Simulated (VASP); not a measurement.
Input of a VASP 6.6.1 run:

Contents of INCAR:

```
PREC = Accurate
ENCUT = 520
EDIFF = 1E-6
ISMEAR = -1
SIGMA = 0.05
LREAL = F
LASPH = T
NELM = 80
ALGO = Normal
ISIF = 2
LWAVE = F
LCHARG = T
GGA = PS
LELF = T
LVHAR = T
NBANDS = 18
```

File KPOINTS:

```
regular mesh
0
Gamma
  13 13 13
```

File POSCAR:

```
ZnAg
1.0
    3.1175785432      0.0000000000      0.0000000000
    0.0000000000      3.1175785432      0.0000000000
    0.0000000000      0.0000000000      3.1175785432
Zn Ag
1 1
Direct
    0.5000000000      0.5000000000      0.5000000000
    0.0000000000      0.0000000000      0.0000000000
```

Potentials or basis: VASP PAW PBE potentials, release 64 (Zn, Ag).

Launch:

```bash
$ cat potpaw_PBE.64/Zn/POTCAR potpaw_PBE.64/Ag/POTCAR > POTCAR
$ mpirun -np 1 vasp_std > vasp.out
```

Question: What does it give for the pressure?

Answer: 0.2 GPa.

Question: Predict the band gap on the k mesh.

Answer: Zero (an odd number of electrons rules out a gap without spin polarisation).

Caveat: the PAW data sets were made with another functional, which shifts forces and pressure a little.

The PBEsol single point behind this (2 atoms in its input) took 25 s (wall time) on one MPI rank of Intel Xeon 8259CL. The host was shared with other jobs, which can slow a run.
